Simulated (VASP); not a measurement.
# ZrTiS4 (P-6m2) in VASP: further runs

ZrTiS4 is run at these levels: PBE; tasks: single point.

Program: VASP 6.6.1. These are calculated values, not measurements. Logs are shortened: lines on timing, memory, paths and dates and some standing lists are left out, and cuts for length are marked.

## Step 1: The cell of the first run

It takes space group P-6m2 (No. 187, hexagonal). Conventional cell: a = 6.750 Å, b = 6.750 Å, c = 3.186 Å, α = 90.00°, β = 90.00°, γ = 120.00°. Zr (site symmetry -6m2) has 6 S at 2.56 Å and 2 Zr at 3.19 Å within 3.4 Å. Within 3.3 Å of Ti (site symmetry -6m2) lie 6 S at 2.47 Å and 2 Ti at 3.19 Å. S (site symmetry mm2) has 2 Ti at 2.47 Å and 2 Zr at 2.56 Å and 8 S at 3.19 to 3.48 Å within 3.5 Å. Within 4.3 Å of S (site symmetry -6m2) lie 8 S at 3.19 to 3.38 Å and 6 Zr at 4.21 Å and 6 Ti at 4.21 Å.

The cell was generated, and may not be a known phase.

## Step 2: Single point, PBE, collinear spin

Contents of INCAR:

```
SYSTEM = ZrTiS4
  PREC = Accurate
  ENCUT = 500
  EDIFF = 1E-6
  ISMEAR = 0
  SIGMA = 0.1
  LREAL = .FALSE.
  LASPH = .TRUE.
  NELM = 200
  ALGO = Normal
  ISIF = 2
  LWAVE = .FALSE.
  LCHARG = .FALSE.
  ISPIN = 2
  MAGMOM = 0 0.67 0 0 0 0.78
  LORBIT = 11
  LMAXMIX = 4
  GGA = PE
  NBANDS = 37
  GGA_COMPAT = .FALSE.
```

Contents of KPOINTS:

```
Automatic mesh
0
G
  3 3 6
  0 0 0
```

Contents of POSCAR:

```
ZrTiS4
1.0
    6.7497659458      0.0000000000      0.0000000000
   -3.3748829729      5.8454687786      0.0000000000
    0.0000000000      0.0000000000      3.1859306169
Zr Ti S
1 1 4
Direct
    0.3333333333      0.6666666667      0.5000000000
    0.0000000000      0.0000000000      0.5000000000
    0.1613908064      0.8386091936      0.0000000000
    0.1613908064      0.3227816127      0.0000000000
    0.6772183873      0.8386091936      0.0000000000
    0.6666666667      0.3333333333      0.0000000000
```

Potentials or basis: VASP PAW PBE potentials, release 64 (Zr_sv, Ti_sv, S).

Launch:

```sh
$ cat potpaw_PBE.64/Zr_sv/POTCAR potpaw_PBE.64/Ti_sv/POTCAR potpaw_PBE.64/S/POTCAR > POTCAR
$ mpirun -np 1 vasp_std > vasp.out
```

OUTCAR:

```text
SYSTEM = ZrTiS4
   PREC = Accurate
   ENCUT = 500
   EDIFF = 1E-6
   ISMEAR = 0
   LREAL = .FALSE.
   LASPH = .TRUE.
   NELM = 200
   ISIF = 2
   ISPIN = 2
   LORBIT = 11
   GGA = PE

 ion  position               nearest neighbor table
   1  0.333  0.667  0.500-   3 2.56   3 2.56   4 2.56   4 2.56   5 2.56   5 2.56
   2  0.000  0.000  0.500-   4 2.47   4 2.47   5 2.47   5 2.47   3 2.47   3 2.47
   3  0.161  0.839  0.000-   2 2.47   2 2.47   1 2.56   1 2.56
   4  0.161  0.323  0.000-   2 2.47   2 2.47   1 2.56   1 2.56
   5  0.677  0.839  0.000-   2 2.47   2 2.47   1 2.56   1 2.56
   6  0.667  0.333  0.000-

  LATTYP: Found a hexagonal cell.
 ALAT       =     6.7497659458
 C/A-ratio  =     0.4720060877

  Lattice vectors:

 A1 = (   6.7497659458,   0.0000000000,   0.0000000000)
 A2 = (  -3.3748829729,   5.8454687786,   0.0000000000)
 A3 = (   0.0000000000,   0.0000000000,   3.1859306169)

Analysis of symmetry for initial positions (statically):
=====================================================================
 Subroutine PRICEL returns:
 Original cell was already a primitive cell.

 Routine SETGRP: Setting up the symmetry group for a
 hexagonal supercell.

 Subroutine GETGRP returns: Found 12 space group operations
 (whereof 12 operations were pure point group operations)
 out of a pool of 24 trial point group operations.

The static configuration has the point symmetry D_3h.

Analysis of symmetry for dynamics (positions and initial velocities):
=====================================================================
 Subroutine PRICEL returns:
 Original cell was already a primitive cell.

 Routine SETGRP: Setting up the symmetry group for a
 hexagonal supercell.

 Subroutine GETGRP returns: Found 12 space group operations
 (whereof 12 operations were pure point group operations)
 out of a pool of 24 trial point group operations.

The dynamic configuration has the point symmetry D_3h.

Analysis of structural, dynamic, and magnetic symmetry:
=====================================================================
 Subroutine PRICEL returns:
 Original cell was already a primitive cell.

 Routine SETGRP: Setting up the symmetry group for a
 hexagonal supercell.

 Subroutine GETGRP returns: Found 12 space group operations
 (whereof 12 operations were pure point group operations)
 out of a pool of 24 trial point group operations.

The overall configuration has the point symmetry D_3h.

 Subroutine INISYM returns: Found 12 space group operations
 (whereof 12 operations are pure point group operations),
 and found     1 'primitive' translations

----------------------------------------------------------------------------------------

                                     Primitive cell

  volume of cell :     125.7026

  direct lattice vectors                    reciprocal lattice vectors
     6.749765946  0.000000000  0.000000000     0.148153285  0.085536339  0.000000000
    -3.374882973  5.845468779  0.000000000     0.000000000  0.171072678  0.000000000
     0.000000000  0.000000000  3.185930617     0.000000000  0.000000000  0.313880031

  length of vectors
     6.749765946  6.749765946  3.185930617     0.171072678  0.171072678  0.313880031

  position of ions in fractional coordinates (direct lattice)
     0.333333333  0.666666667  0.500000000
     0.000000000  0.000000000  0.500000000
     0.161390806  0.838609194  0.000000000
     0.161390806  0.322781613  0.000000000
     0.677218387  0.838609194  0.000000000
     0.666666667  0.333333333  0.000000000

  ion indices of the primitive-cell ions
   primitive index   ion index
                 1           1
                 2           2
                 3           3
                 4           4
                 5           5
                 6           6

----------------------------------------------------------------------------------------

 KPOINTS: Automatic mesh

Automatic generation of k-mesh.
 Grid dimensions read from file:
 generate k-points for:    3    3    6

 Generating k-lattice:

  Cartesian coordinates                     Fractional coordinates (reciprocal lattice)
     0.049384428  0.028512113  0.000000000     0.333333333  0.000000000  0.000000000
     0.000000000  0.057024226  0.000000000     0.000000000  0.333333333  0.000000000
     0.000000000  0.000000000  0.052313338     0.000000000  0.000000000  0.166666667

  Length of vectors
     0.057024226  0.057024226  0.052313338

  Shift w.r.t. Gamma in fractional coordinates (k-lattice)
     0.000000000  0.000000000  0.000000000

 Subroutine IBZKPT returns following result:
 ===========================================

 Found     12 irreducible k-points:

 Following reciprocal coordinates:
            Coordinates               Weight
  0.000000  0.000000  0.000000      1.000000
  0.333333  0.000000  0.000000      6.000000
  0.333333  0.333333  0.000000      2.000000
  0.000000  0.000000  0.166667      2.000000
  0.333333  0.000000  0.166667     12.000000
  0.333333  0.333333  0.166667      4.000000
  0.000000  0.000000  0.333333      2.000000
  0.333333  0.000000  0.333333     12.000000
  0.333333  0.333333  0.333333      4.000000
  0.000000  0.000000  0.500000      1.000000
  0.333333  0.000000  0.500000      6.000000
  0.333333  0.333333  0.500000      2.000000
   k-points           NKPTS =     12   k-points in BZ     NKDIM =     12   number of bands    NBANDS=     37
   number of dos      NEDOS =    301   number of ions     NIONS =      6
   total plane-waves  NPLWV =  60000
   dimension x,y,z NGX =    50 NGY =   50 NGZ =   24
   dimension x,y,z NGXF=   100 NGYF=  100 NGZF=   48
   ions per type =               1   1   4
   NGX,Y,Z   is equivalent  to a cutoff of  12.31, 12.31, 12.52 a.u.
   NGXF,Y,Z  is equivalent  to a cutoff of  24.63, 24.63, 25.05 a.u.
 SYSTEM =  ZrTiS4
   PREC   = accura    normal or accurate (medium, high low for compatibility)
   ISTART =      0    job   : 0-new  1-cont  2-samecut
   ICHARG =      2    charge: 1-file 2-atom 10-const
   ISPIN  =      2    spin polarized calculation?
   LNONCOLLINEAR =      F non collinear calculations
   LSORBIT =      F    spin-orbit coupling
   LASPH  =      T    aspherical Exc in radial PAW
   ENCUT  =  500.0 eV  36.75 Ry    6.06 a.u.  12.31 12.31  5.81*2*pi/ulx,y,z
   NELM   =    200;   NELMIN=  2; NELMDL= -5     # of ELM steps
   EDIFF  = 0.1E-05   stopping-criterion for ELM
   LREAL  =      F    real-space projection
   EDIFFG = 0.1E-04   stopping-criterion for IOM
   NSW    =      0    number of steps for IOM
   IBRION =     -1    ionic relax: 0-MD 1-quasi-New 2-CG
   NFREE  =      0    steps in history (QN), initial steepest desc. (CG)
   ISIF   =      2    stress and relaxation
   ISYM   =      2    0-nonsym 1-usesym 2-fastsym
   POTIM  = 0.5000    time-step for ionic-motion
   TEBEG  =    0.0;   TEEND  =   0.0 temperature during run
   PSTRESS=    0.0 pullay stress
   NELECT =      48.0000    total number of electrons
   NUPDOWN=      -1.0000    fix difference up-down
   EMIN   =  10.00;   EMAX   =-10.00  energy-range for DOS
   EFERMI =   0.00;   METHOD = LEGACY
   ISMEAR =     0;   SIGMA  =   0.10  broadening in eV -4-tet -1-fermi 0-gaus
   EFERMI_NEDOS =   21; number of points for ismear=-14 and -15
   IALGO  =     38    algorithm
   IMIX   =      4    mixing-type and parameters
     AMIX     =   0.40;   BMIX     =  1.00
     AMIX_MAG =   1.60;   BMIX_MAG =  1.00
  volume/ion in A,a.u.               =      20.95       141.38
  Fermi-wavevector in a.u.,A,eV,Ry     =   1.187701  2.244429 19.192836  1.410634
  Thomas-Fermi vector in A             =   2.323847
   LORBIT       =     11    0 simple, 1 ext, 2 COOP (PROOUT), +10 PAW based schemes
   GGA     = PE    functional components
   LHFCALC =     F    Hartree Fock is set to
   AEXX    =    0.0000 exact exchange contribution
   IVDW    =     0    specifies the selected vdW correction
   LEPSILON=     F    determine dielectric tensor
   LRPA    =     F    only Hartree local field effects (RPA)
 spin polarized calculation
 Gauss-broadening in eV      SIGMA  =   0.10
  energy-cutoff  :      500.00
  volume of cell :      125.70
 maximum number of plane-waves:      3234
 NGX is ok and might be reduce to    50
   NGX = 25   NGY = 25   NGZ = 11

 number of electron      47.9999992 magnetization      -0.0193603

 number of electron      47.9999992 magnetization       0.0092360

 Free energy of the ion-electron system (eV)
  ---------------------------------------------------
  ext. energy  EPLUGINS =         0.00000000
  ---------------------------------------------------
  free energy    TOTEN  =       -36.67159469 eV

  energy without entropy =      -36.61573635  energy(sigma->0) =      -36.64366552

 E-fermi :   5.8945     XC(G=0):  -9.8770

 val. band max:        5.8931864234   @ k =   0.0000   0.0000   0.3333
 cond. band min:       5.9059498736   @ k =   0.3333   0.0000   0.5000
 fundamental gap:      0.0127634502
 Fermi energy:         5.8945069790

 spin component 1

 k-point     1 :       0.0000    0.0000    0.0000
  band No.  band energies     occupation
      1     -52.2442      1.00000
      2     -44.2433      1.00000
      3     -28.5493      1.00000
      4     -28.5493      1.00000
      5     -28.3545      1.00000
      6     -22.3801      1.00000
[... 28 lines left out ...]
     35      10.6067      0.00000
     36      11.8710      0.00000

 k-point     2 :       0.3333    0.0000    0.0000
  band No.  band energies     occupation
      1     -52.2442      1.00000
      2     -44.2433      1.00000
      3     -28.5493      1.00000
      4     -28.5492      1.00000
      5     -28.3545      1.00000
      6     -22.3804      1.00000
[... 28 lines left out ...]
     35      11.6136      0.00000
     36      12.3113      0.00000
[... 349 lines left out ...]
     35      10.9775      0.00000
     36      11.3555      0.00000

 k-point    12 :       0.3333    0.3333    0.5000
  band No.  band energies     occupation
      1     -52.2297      1.00000
      2     -44.1901      1.00000
      3     -28.5287      1.00000
      4     -28.5256      1.00000
      5     -28.5256      1.00000
      6     -22.5430      1.00000
[... 28 lines left out ...]
     35      10.7931      0.00000
     36      11.1371      0.00000
 Fermi energy:         5.8945069790

 spin component 2

 k-point     1 :       0.0000    0.0000    0.0000
  band No.  band energies     occupation
      1     -52.2436      1.00000
      2     -44.2429      1.00000
      3     -28.5483      1.00000
      4     -28.5483      1.00000
      5     -28.3549      1.00000
      6     -22.3796      1.00000
[... 28 lines left out ...]
     35      10.6070      0.00000
     36      11.8716      0.00000

 k-point     2 :       0.3333    0.0000    0.0000
  band No.  band energies     occupation
      1     -52.2436      1.00000
      2     -44.2429      1.00000
      3     -28.5484      1.00000
      4     -28.5483      1.00000
      5     -28.3549      1.00000
      6     -22.3799      1.00000
[... 28 lines left out ...]
     35      11.6142      0.00000
     36      12.3118      0.00000
[... 349 lines left out ...]
     35      10.9778      0.00000
     36      11.3558      0.00000

 k-point    12 :       0.3333    0.3333    0.5000
  band No.  band energies     occupation
      1     -52.2291      1.00000
      2     -44.1898      1.00000
      3     -28.5291      1.00000
      4     -28.5247      1.00000
      5     -28.5247      1.00000
      6     -22.5428      1.00000
[... 28 lines left out ...]
     35      10.7933      0.00000
     36      11.1372      0.00000
 [bands above 36 left out]

------------------------ aborting loop because EDIFF is reached ----------------------------------------

  FORCE on cell =-STRESS in cart. coord.  units (eV):
  Direction    XX          YY          ZZ          XY          YZ          ZX
  --------------------------------------------------------------------------------------
  -------------------------------------------------------------------------------------
  Total       -0.0884845     -0.0884845     -0.5857477      0.0000000     -0.0000000      0.0000000
  in kB       -1.1278034     -1.1278034     -7.4658073      0.0000000     -0.0000000      0.0000000
  external PRESSURE =      -3.2404714 kB  Pullay stress =       0.0000000 kB

 VOLUME and BASIS-vectors are now :
 -----------------------------------------------------------------------------
  energy-cutoff  :      500.00
  volume of cell :      125.70
      direct lattice vectors                 reciprocal lattice vectors
     6.749765946  0.000000000  0.000000000     0.148153285  0.085536339  0.000000000
    -3.374882973  5.845468779  0.000000000     0.000000000  0.171072678  0.000000000
     0.000000000  0.000000000  3.185930617     0.000000000  0.000000000  0.313880031

 POSITION                                       TOTAL-FORCE (eV/Angst)
 -----------------------------------------------------------------------------------
     -0.00000      3.89698      1.59297        -0.000000      0.000000     -0.000000
      0.00000      0.00000      1.59297        -0.000000      0.000000     -0.000000
     -1.74086      4.90206      0.00000        -0.064970      0.037510     -0.000000
      0.00000      1.88681      0.00000        -0.000000     -0.075021      0.000000
      1.74086      4.90206      0.00000         0.064970      0.037510     -0.000000
      3.37488      1.94849      0.00000        -0.000000      0.000000     -0.000000
 -----------------------------------------------------------------------------------
    total drift:                                0.000000     -0.000000     -0.000000

  FREE ENERGIE OF THE ION-ELECTRON SYSTEM (eV)
  ---------------------------------------------------
  free  energy   TOTEN  =       -36.6715946885 eV

  energy  without entropy=      -36.6157363480  energy(sigma->0) =      -36.64366552

 total charge

# of ion       s       p       d       tot
------------------------------------------
    1        2.151   5.987   1.592   9.731
    2        2.149   6.115   1.894  10.157
    3        1.329   2.445   0.000   3.773
    4        1.329   2.445   0.000   3.773
    5        1.329   2.445   0.000   3.773
    6        1.395   2.128   0.000   3.523
--------------------------------------------------
tot          9.682  21.563   3.486  34.731

 magnetization (x)

# of ion       s       p       d       tot
------------------------------------------
    1        0.000   0.000   0.001   0.001
    2        0.000  -0.000   0.001   0.001
    3        0.000   0.000   0.000   0.000
    4        0.000   0.000   0.000   0.000
    5        0.000   0.000   0.000   0.000
    6        0.000   0.004   0.000   0.004
--------------------------------------------------
tot          0.000   0.005   0.002   0.007
```

Run time: 2.7 min. Hardware: 1 thread of Oxide Virtual Turin-like, shared host; peak memory 0.28 GiB.

Results:

* Free energy: -36.6716 eV
* Pressure: -0.3 GPa
* Largest force: 0.075 eV/Å
* Band gap on the k mesh: zero (filled and empty bands overlap)
* Net moment: 0.01 μB per cell
* Valence electrons inside the program's atomic spheres: Zr 9.73; Ti 10.16; S 3.77, 3.52 (each value once)

Forces on the atoms (eV/Å):
```
Zr   0.000  0.000  0.000
Ti   0.000  0.000  0.000
S   -0.065  0.038  0.000
S    0.000 -0.075  0.000
S    0.065  0.038  0.000
S    0.000  0.000  0.000
```

Levels at points of the mesh, in eV from the Fermi level:
Spin up:
| k point | band 20 | band 21 | band 22 | band 23 | band 24 | band 25 | band 26 | band 27 | band 28 | band 29 |
| --- | --- | --- | --- | --- | --- | --- | --- | --- | --- | --- |
| (0.00, 0.00, 0.00) | -2.33 | -1.81 | -1.58 | -0.34 | -0.34 | 0.03 | 0.03 | 0.35 | 0.37 | 0.37 |
| (0.00, 0.00, 0.50) | -2.62 | -2.52 | -1.02 | -0.28 | -0.28 | 0.58 | 0.58 | 0.92 | 0.92 | 1.21 |
Spin down:
```
           k point  band 22  band 23  band 24  band 25  band 26  band 27
(0.00, 0.00, 0.00)    -1.58    -0.33    -0.33     0.03     0.03     0.35
(0.00, 0.00, 0.50)    -1.02    -0.28    -0.28     0.59     0.59     0.92
```

[end of part 1 of 2]

The gap in the log of VASP goes by the Fermi energy; the results here count the filled bands.